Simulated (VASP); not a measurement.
All values below come from PBE GGA, VASP's PBE PAW potentials (set 64) (plane waves; VASP).

VASP input:

### INCAR
```
# general
SYSTEM  = LiI(100) slab
PREC    = Normal
ENCUT   = 450   # plane-wave cut-off (eV)
LREAL   = .False.   # projection in real space or not
LASPH   = .True.   # aspherical one-centre terms

# electronic loop
EDIFF   = 1E-6   # SCF stop (eV)
NELM    = 100
NELMIN  = 4
ALGO    = Normal   # blocked Davidson
LMAXMIX = 4

# smearing
ISMEAR  = 0   # Gaussian
SIGMA   = 0.05   # width (eV)

# functional
GGA     = PE

# output
LWAVE   = .False.
LCHARG  = .False.
LORBIT  = 11
LVHAR   = .True.

# other
LDIPOL  = .True.
IDIPOL  = 3
DIPOL   = 0.5 0.5 0.5
```

### POSCAR
```
LiI(100) slab
1
    4.2567830000     0.0000000000     0.0000000000
    0.0000000000     4.2567830000     0.0000000000
    0.0000000000     0.0000000000    27.0400000000
Li I
4 4
Direct
  0.0000000000   0.5000000000   0.3423714687
  0.5000000000   0.0000000000   0.4364767144
  0.0000000000   0.5000000000   0.5635232856
  0.5000000000   0.0000000000   0.6576285313
  0.0000000000   0.5000000000   0.4456075529
  0.5000000000   0.0000000000   0.3293357698
  0.0000000000   0.5000000000   0.6706642302
  0.5000000000   0.0000000000   0.5543924471
```

### KPOINTS
```
Automatic mesh
0
Gamma
5 5 1
0 0 0
```

POTCAR, in this order: Li_sv I (PBE.64 set). Program: vasp_std. Read from the step before: WAVECAR.

**Question.** Estimate the energy per atom (σ→0).

**Answer.** 
The energy per atom (σ→0) is -2.902 eV/atom.

OSZICAR:
```
       N       E                     dE             d eps       ncg     rms          rms(c)
DAV:   1    -0.232123822440E+02   -0.23212E+02   -0.36630E-06   316   0.950E-03    0.145E-03
DAV:   2    -0.232123821991E+02    0.44950E-07   -0.61035E-07   309   0.445E-03    0.191E-03
DAV:   3    -0.232123822020E+02   -0.28836E-08   -0.80149E-08   246   0.197E-03    0.170E-03
DAV:   4    -0.232123822303E+02   -0.28349E-07   -0.41388E-08   228   0.151E-03
   1 F= -.23212382E+02 E0= -.23212382E+02  d E =-.571659E-13
```

The cell is a thin slab with vacuum, built from LiI (rock salt): (100) face.
